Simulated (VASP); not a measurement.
Data:

```
CELL_PARAMETERS angstrom
     -2.77881     2.77881     2.77881
      2.77881    -2.77881     2.77881
      2.77881     2.77881    -2.77881
ATOMIC_POSITIONS crystal
  Rb 0.00000 0.00000 0.00000
```

All values below come from vdW-DF2, VASP's PBE PAW potentials (set 64) (plane waves; VASP). Run with 520 eV cut-off, 10×10×10 Γ-centred mesh, tetrahedra with Blöchl corrections, potentials Rb_sv.

Question: Tabulate the total density of states (states/eV per cell) against energy (eV; zero at the valence-band maximum or, without a gap, the Fermi level).

Answer: 
```tsv
E (eV)	DOS (states/eV)
-9.98	0.00
-9.37	0.00
-8.86	0.00
-8.35	0.00
-7.74	0.00
-7.13	0.00
-6.62	0.00
-6.11	0.00
-5.50	0.00
-4.89	0.00
-4.38	0.00
-3.88	0.00
-3.27	0.00
-2.65	0.00
-2.15	0.00
-1.64	0.27
-1.03	0.48
-0.41	0.70
0.09	1.19
0.60	0.92
1.21	2.74
1.82	1.70
2.33	2.24
2.84	1.55
3.45	1.37
```
Within 2 eV below the Fermi level the largest weight inside VASP's projection spheres is Rb s, then Rb p.

The compound is Rb in the bcc structure. It was relaxed first.
